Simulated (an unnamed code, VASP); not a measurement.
# Cross-check of TaS2 (armchair TaS2 ribbon N=8 bare edges) between VASP and the unnamed code

One calculation is typed for both programs; each brings its own data sets. How far apart do they land? Of the first pair: The structure shown is the start of the unnamed-code relaxation below; VASP solves that cell, so the two are compared at the walk's first step.

Program: the unnamed code. Level of theory: plane waves, with VASP 6.6.1 beside it; PBE. Results are calculated unless marked as measured.

**1. The structure**

The cell holds 24 atoms: 8 Ta and 16 S. Its edges and angles: a = 18.690 Å, b = 10.140 Å, c = 5.785 Å, α = 90.0°, β = 90.0°, γ = 90.0°. Vacuum lies along a and b. The structure's axis is c.

**2. The unnamed code: relaxation, PBE**

The unnamed code runs on its default PAW (the set named soft_2) files.

The two programs are compared at the cell with which this relaxation starts, whose forces are those of its first step.

The input, input.yaml:

```yaml
crystal:
  lattice:
    - [18.69, 0.0, 0.0]
    - [0.0, 10.14, 0.0]
    - [0.0, 0.0, 5.7850496973]
  atoms:
    - { symbol: Ta, position: [0.187265918, 0.5, 0.0], spin: 0.3 }
    - { symbol: Ta, position: [0.365971108, 0.5, 0.0] }
    - { symbol: Ta, position: [0.544676297, 0.5, 0.0] }
    - { symbol: Ta, position: [0.723381487, 0.5, 0.0] }
    - { symbol: S, position: [0.187265918, 0.654832347, 0.333333333] }
    - { symbol: S, position: [0.187265918, 0.345167653, 0.333333333] }
    - { symbol: S, position: [0.365971108, 0.654832347, 0.333333333] }
    - { symbol: S, position: [0.365971108, 0.345167653, 0.333333333] }
    - { symbol: S, position: [0.544676297, 0.654832347, 0.333333333] }
    - { symbol: S, position: [0.544676297, 0.345167653, 0.333333333] }
    - { symbol: S, position: [0.723381487, 0.654832347, 0.333333333] }
    - { symbol: S, position: [0.723381487, 0.345167653, 0.333333333] }
    - { symbol: Ta, position: [0.276618513, 0.5, 0.5] }
    - { symbol: Ta, position: [0.455323703, 0.5, 0.5] }
    - { symbol: Ta, position: [0.634028892, 0.5, 0.5] }
    - { symbol: Ta, position: [0.812734082, 0.5, 0.5], spin: 0.3 }
    - { symbol: S, position: [0.276618513, 0.654832347, 0.833333333] }
    - { symbol: S, position: [0.276618513, 0.345167653, 0.833333333] }
    - { symbol: S, position: [0.455323703, 0.654832347, 0.833333333] }
    - { symbol: S, position: [0.455323703, 0.345167653, 0.833333333] }
    - { symbol: S, position: [0.634028892, 0.654832347, 0.833333333] }
    - { symbol: S, position: [0.634028892, 0.345167653, 0.833333333] }
    - { symbol: S, position: [0.812734082, 0.654832347, 0.833333333] }
    - { symbol: S, position: [0.812734082, 0.345167653, 0.833333333] }
magnetization:
  spin_polarized: true
kpoints:
  mp_grid: { grid: [1, 1, 14] }
scf:
  occupations: { method: fermi_dirac, width: 0.05 }
hamiltonian:
  xc: pbe
relax:
  cell: { fix: [a, b, alpha, beta, gamma] }
  max_steps: 60
```

Command:

```bash
dft run input.yaml --threads 4 --pin off --max-ram 16384MiB --backend cpu --events-out ev --progress --plain --runs-dir out
```

Numbers of over 12 decimals in the logs are rounded to 6 here.

Log:

```text
Engine: dft, aarch64-unknown-linux-gnu
Pseudopotentials: kind: paw
Pseudopotential: Ta, paw, valence charge 13, recommended cutoff 420 eV (normal), Ta.paw
Pseudopotential: S, paw, valence charge 6, recommended cutoff 420 eV (normal), S.paw
Functional definition: PBE
  parameter kappa = 0.804
  parameter beta = 0.066725
  exchange = pbe_x(kappa = kappa, mu = beta*pi^2/3)
  correlation = pbe_c(beta = beta)
Crystal: 24 atoms, lattice volume = 1096.363 Å³
Basis set: ecut = 420 eV, 21461 PW (Γ), exchange–correlation on 250×144×80 points (8 copies of the dense FFT grid, shifted against one another)
Bands: 125, of which v1, the nominal top of the filled ones, is band 100 counted from 1 (99 counted from 0)
Symmetry: 4 space group operations
Space group: Pmc21 (ITA 26), of the structure as read, at distance tolerance 1.0e-4 Å
Magnetic group: BNS 26.66 (UNI 164), of the structure as read, at distance tolerance 1.0e-4 Å
k-points: 8 of 14 (time reversal used)
Non-local potential: Ta, projectors of the file, l = 0: 3, l = 1: 2, l = 2: 2, l = 3: 1
Non-local potential: S, projectors of the file, l = 0: 2, l = 1: 2, l = 2: 2
PAW form: soft (Blöchl's): semilocal exchange-correlation on the pseudo side does not see the compensation charge
PAW one-centre angular grid: Ta, 590 points (default); XC on 64 Gauss nodes
PAW one-centre angular grid: S, 110 points (default); XC on 64 Gauss nodes
Initial density: superposition of atomic densities (neutral atoms: chi_scale 0, normalization atom)
Starting moments: Σ|m| = 0.6 μB on 2 of 24 sites
Initial wavefunctions: pseudopotential atomic-orbital guess
Functional: x = pbe(κ = 0.804, μ = 0.219515), c = pbe(β = 0.066725)
SCF iter   1: F=—  HF=-93917.010669 eV  |F-HF|=—  |Δ(HF+E_count)|=         —  Δρ=1.90e-2 (↑1.90e-2 ↓1.82e-2)  dr2=3.76e1  dr2_m=1.17e-2  M=0.168 μB ∫|m|=0.351 μB  β_m=0.30  ethr=3.10e-3  ⟨swp⟩=7.9  Hψ=8550  notcnv=0  defer=185
Mixer restart at iter 1: flushing history
preconditioner: auto → LDOS  [metal: Δε(μ)=0.000 eV  Ē_g=8.163 eV  σ=0.050 eV  W_gap=0.00  n_scr=148 (ndim 8)  ℏωp=13.1 eV  f_vac=0.477  D(μ)=11.84/eV (n_scr^D=50)]
spin=Collinear: LDOS preconditioning applied to the charge; magnetization (m = ρ↑ − ρ↓) channel mixes plain (no charge-response kernel on spin).
SCF iter   2: F=—  HF=-93910.795545 eV  |F-HF|=—  |Δ(HF+E_count)|=    6.22e0  Δρ=1.10e-2 (↑1.10e-2 ↓1.08e-2)  dr2=1.00e1  dr2_m=4.87e-3  M=0.167 μB ∫|m|=0.372 μB  β_m=0.44  ethr=3.10e-3  ⟨swp⟩=3.8  Hψ=3680  notcnv=0  defer=240
SCF iter   3: F=—  HF=-93908.995415 eV  |F-HF|=—  |Δ(HF+E_count)|=    1.80e0  Δρ=4.35e-3 (↑4.33e-3 ↓4.35e-3)  dr2=7.92e-1  dr2_m=1.11e-3  M=0.151 μB ∫|m|=0.351 μB  β_m=0.59  ethr=3.10e-3  ⟨swp⟩=3.0  Hψ=3101  notcnv=0  defer=240
SCF iter   4: F=—  HF=-93909.033234 eV  |F-HF|=—  |Δ(HF+E_count)|=   3.78e-2  Δρ=1.66e-3 (↑1.66e-3 ↓1.58e-3)  dr2=1.49e-1  dr2_m=3.33e-4  M=0.105 μB ∫|m|=0.305 μB  β_m=0.66  ethr=3.96e-4  ⟨swp⟩=5.7  Hψ=3422  notcnv=0  defer=196
SCF iter   5: F=—  HF=-93909.026719 eV  |F-HF|=—  |Δ(HF+E_count)|=         —  Δρ=5.27e-4 (↑5.02e-4 ↓5.27e-4)  dr2=2.39e-2  dr2_m=2.69e-4  M=0.059 μB ∫|m|=0.244 μB  β_m=0.66  ethr=7.47e-5  ⟨swp⟩=2.1  Hψ=3129  notcnv=0  defer=196
SCF iter   6: F=—  HF=-93909.026642 eV  |F-HF|=—  |Δ(HF+E_count)|=   7.71e-5  Δρ=2.54e-4 (↑2.35e-4 ↓2.54e-4)  dr2=7.73e-3  dr2_m=8.54e-5  M=0.042 μB ∫|m|=0.223 μB  β_m=0.77  ethr=1.20e-5  ⟨swp⟩=1.4  Hψ=2087  notcnv=0  defer=196
SCF iter   7: F=—  HF=-93909.026697 eV  |F-HF|=—  |Δ(HF+E_count)|=   5.46e-5  Δρ=7.92e-5 (↑7.92e-5 ↓7.32e-5)  dr2=3.18e-4  dr2_m=2.20e-5  M=0.020 μB ∫|m|=0.196 μB  β_m=0.70  ethr=3.87e-6  ⟨swp⟩=2.1  Hψ=2620  notcnv=0  defer=196
SCF iter   8: F=—  HF=-93909.026699 eV  |F-HF|=—  |Δ(HF+E_count)|=   2.37e-6  Δρ=5.06e-5 (↑5.06e-5 ↓3.93e-5)  dr2=6.69e-5  dr2_m=1.43e-5  M=0.011 μB ∫|m|=0.186 μB  β_m=0.81  ethr=1.59e-7  ⟨swp⟩=2.4  Hψ=3557  notcnv=0  defer=196
SCF iter   9: F=—  HF=-93909.026757 eV  |F-HF|=—  |Δ(HF+E_count)|=   5.76e-5  Δρ=3.36e-5 (↑3.36e-5 ↓3.24e-5)  dr2=1.35e-5  dr2_m=9.74e-6  M=-0.001 μB ∫|m|=0.173 μB  β_m=0.91  ethr=3.34e-8  ⟨swp⟩=2.2  Hψ=3497  notcnv=0  defer=196
SCF iter  10: F=—  HF=-93909.026795 eV  |F-HF|=—  |Δ(HF+E_count)|=   3.80e-5  Δρ=2.60e-5 (↑2.60e-5 ↓2.60e-5)  dr2=8.91e-6  dr2_m=6.26e-6  M=-0.012 μB ∫|m|=0.161 μB  β_m=0.95  ethr=6.74e-9  ⟨swp⟩=3.0  Hψ=3705  notcnv=0  defer=196
SCF iter  11: F=—  HF=-93909.026824 eV  |F-HF|=—  |Δ(HF+E_count)|=   2.92e-5  Δρ=2.10e-5 (↑2.10e-5 ↓2.03e-5)  dr2=2.44e-6  dr2_m=4.01e-6  M=-0.022 μB ∫|m|=0.148 μB  β_m=0.98  ethr=4.46e-9  ⟨swp⟩=3.0  Hψ=3712  notcnv=0  defer=196
SCF iter  12: F=—  HF=-93909.026843 eV  |F-HF|=—  |Δ(HF+E_count)|=   1.90e-5  Δρ=1.69e-5 (↑1.65e-5 ↓1.69e-5)  dr2=8.95e-7  dr2_m=2.67e-6  M=-0.028 μB ∫|m|=0.137 μB  β_m=0.21  ethr=1.22e-9  ⟨swp⟩=3.2  Hψ=4065  notcnv=0  defer=196
[...]
Initial wavefunctions: pseudopotential atomic-orbital guess (no wavefunctions were taken with the density)
iter 1 solved again at ethr=4.94e-7 eV; its pass at ethr=3.10e-3 eV (dr2=9.88e-4 eV) is discarded
[...]
SCF 10 converged in 5 iterations: F = -93911.492457 eV  dr2 = 1.70e-10
relax step  10: F+E_penalty+E_count = -93911.49245718 eV  Δ(F+E_penalty+E_count) = -1.668e-4 eV  max|allowed force component| = 1.338e-3 eV/Å  Δτ_max = 0.0000 Å  P = +0.026 GPa  Ω = 1098.971 Å³  fix = [a, b, alpha, beta, gamma]  reactions: a +0.002, b +0.077 GPa  stress off target by 3.99e-4 GPa on what of the cell is left free  SCF on the basis re-selected at this cell (its energy is not comparable with the rows above)  (5 SCF iters)
basis re-selected at this cell: Δ(F+E_penalty+E_count) = -1.668e-4 eV, ΔP = +0.001 GPa vs the last step (what re-selecting the basis moved, of the pressure what is left beyond the Pulay correction that the steps carried, after the strain that the cell walked since its last selection, with what the two solves' SCF thresholds leave and, on support functions, any second-order correction that the steps lacked; it is no m [...]
SCF converged after 5 iterations
Magnetization: -0.0000 μB (100.0000 up, 100.0000 down)
Absolute magnetization: 0.0000 μB (∫|ρ↑−ρ↓|, with the PAW one-centre terms)
Spin contamination: 0.0000 ħ² per cell (⟨S²⟩ above its minimum at these occupations)
Per-site moments (μB) at R_I (Å): [(5.922851828102868e-9, 0.951232), (-6.295995019689927e-8, 1.014217), (-9.76039731278433e-8, 1.018141), (-3.885946479248264e-8, 1.019624), (-5.649783282324834e-9, 0.951232), (-5.649783261421348e-9, 0.951232), (-3.6634557576435637e-10, 1.014217), (-3.6634550799770504e-10, 1.014217), (-4.9968649351045434e-9, 1.018141), (-4.996864823194472e-9, 1.018141), (-4.3441768172896704e-9, 1.02100 [...]
Free energy (F): -93911.492457 eV
Harris-Foulkes:  -93911.492457 eV  (|F-HF|=9.92e-9)
Internal energy: -93911.396222 eV  (E = F + TS)
E sigma→0 (E₀):  -93911.444339 eV
Entropy (-TS):   -0.096236 eV (-4.010 meV/atom)
Fermi energy:    0.895589 eV
--- Per-component energies (eV) ---
  E_band       = -3255.924175
  E_kinetic    = 4626.267526
  E_local      = -48692.420121  (includes V_loc(G=0)·N_el)
  E_nonlocal   = 570.466067
  E_hartree    = 22123.424618
  E_xc         = -3296.864069
  E_vxc        = -3024.391139  (∫ρ·V_xc dr)
  E_paw        = -76776.966820  (= ΣΔE_a)
  E_vpaw       = -982.699001  (= ΣTr[D̂ρ^β])
  E_aug_tail   = 0.001236  (compensation charges beyond the density's cutoff)
  E_ewald      = 7534.695341
  E_smearing   = -0.096236  (= −TS)
  E_closure    = 0.000000  (closes the sum)
  Σ components = -93911.492457   (vs F -93911.492457, Δ=0.00e0)
--- Forces (eV/Å), atoms counted from 1 ---
  atom   1  Ta    -0.00093856     0.00000000    -0.00098572
  atom   2  Ta    -0.00053409    -0.00000000     0.00028063
  atom   3  Ta     0.00049778     0.00000000    -0.00048078
  atom   4  Ta     0.00090024    -0.00000000     0.00133795
  atom   5  S     -0.00021159     0.00033634    -0.00002085
  atom   6  S     -0.00021159    -0.00033634    -0.00002085
  atom   7  S      0.00102943     0.00002664    -0.00069821
  atom   8  S      0.00102943    -0.00002664    -0.00069821
  atom   9  S     -0.00058075    -0.00083805     0.00045608
  atom  10  S     -0.00058075     0.00083805     0.00045608
  atom  11  S     -0.00026893     0.00058570     0.00018573
  atom  12  S     -0.00026893    -0.00058570     0.00018573
  atom  13  Ta    -0.00090024    -0.00000000     0.00133795
  atom  14  Ta    -0.00049778     0.00000000    -0.00048078
  atom  15  Ta     0.00053409    -0.00000000     0.00028063
  atom  16  Ta     0.00093856     0.00000000    -0.00098572
  atom  17  S      0.00026893     0.00058570     0.00018573
  atom  18  S      0.00026893    -0.00058570     0.00018573
  atom  19  S      0.00058075    -0.00083805     0.00045608
  atom  20  S      0.00058075     0.00083805     0.00045608
  atom  21  S     -0.00102943     0.00002664    -0.00069821
  atom  22  S     -0.00102943    -0.00002664    -0.00069821
  atom  23  S      0.00021159     0.00033634    -0.00002085
  atom  24  S      0.00021159    -0.00033634    -0.00002085
  max |Σ_I F_I| component: 4.86e-6 eV/Å
--- Stress (GPa, compression-positive) ---
        0.002196       0.000000       0.000000
        0.000000       0.076708       0.000000
        0.000000       0.000000       0.000399
  P = ⅓ Tr σ = 0.0264 GPa (0.264 kbar)
--- Relaxed structure (9 steps of the walk, 8 accepted, 1 SCFs on fresh bases) ---
  F+E_penalty+E_count = -93911.49245718 eV   max|allowed force component| = 1.338e-3 eV/Å   (the final SCF, on the basis selected at the relaxed cell)
  cell:  # Å, volume = 1098.9706 Å³
    - [18.69, 0, 0]
    - [0, 10.14, 0]
    - [0, 0, 5.798809]
  atoms:
    - { symbol: Ta, position: [0.202118, 0.5, 0.058839] }
    - { symbol: Ta, position: [0.363015, 0.5, 0.0064746] }
    - { symbol: Ta, position: [0.542669, 0.5, 0.0030651] }
    - { symbol: Ta, position: [0.723791, 0.5, -0.016938] }
    - { symbol: S, position: [0.191332, 0.669732, 0.321220] }
    - { symbol: S, position: [0.191332, 0.330268, 0.321220] }
    - { symbol: S, position: [0.367834, 0.653735, 0.333994] }
    - { symbol: S, position: [0.367834, 0.346265, 0.333994] }
    - { symbol: S, position: [0.546623, 0.653401, 0.333300] }
    - { symbol: S, position: [0.546623, 0.346599, 0.333300] }
    - { symbol: S, position: [0.727041, 0.654072, 0.319098] }
    - { symbol: S, position: [0.727041, 0.345928, 0.319098] }
    - { symbol: Ta, position: [0.276209, 0.5, 0.483062] }
    - { symbol: Ta, position: [0.457331, 0.5, 0.503065] }
    - { symbol: Ta, position: [0.636985, 0.5, 0.506475] }
    - { symbol: Ta, position: [0.797882, 0.5, 0.558839] }
    - { symbol: S, position: [0.272959, 0.654072, 0.819098] }
    - { symbol: S, position: [0.272959, 0.345928, 0.819098] }
    - { symbol: S, position: [0.453377, 0.653401, 0.833300] }
    - { symbol: S, position: [0.453377, 0.346599, 0.833300] }
    - { symbol: S, position: [0.632166, 0.653735, 0.833994] }
    - { symbol: S, position: [0.632166, 0.346265, 0.833994] }
    - { symbol: S, position: [0.808668, 0.669732, 0.821220] }
    - { symbol: S, position: [0.808668, 0.330268, 0.821220] }
```

Run time: 15 min. Hardware: 4 threads of Arm Neoverse V1, shared host; peak memory 3.4 GiB.

(Part 1 of 3 ends here.)

[Lines on the potential files, build, host, timing and source positions are cut from VASP's logs without a mark.]

[Logs are printed without paths, hosts, clocks, repeated set-up lines and the standing remarks that a program may print on its own settings, such as how far it seeks lower states.]

[Hosts, paths, dates, database ids (printed as entryN), source tags and the programs' standing remarks are cut or masked in the printed files.]

[VASP runs that did not converge can be left out without a line of their own.]
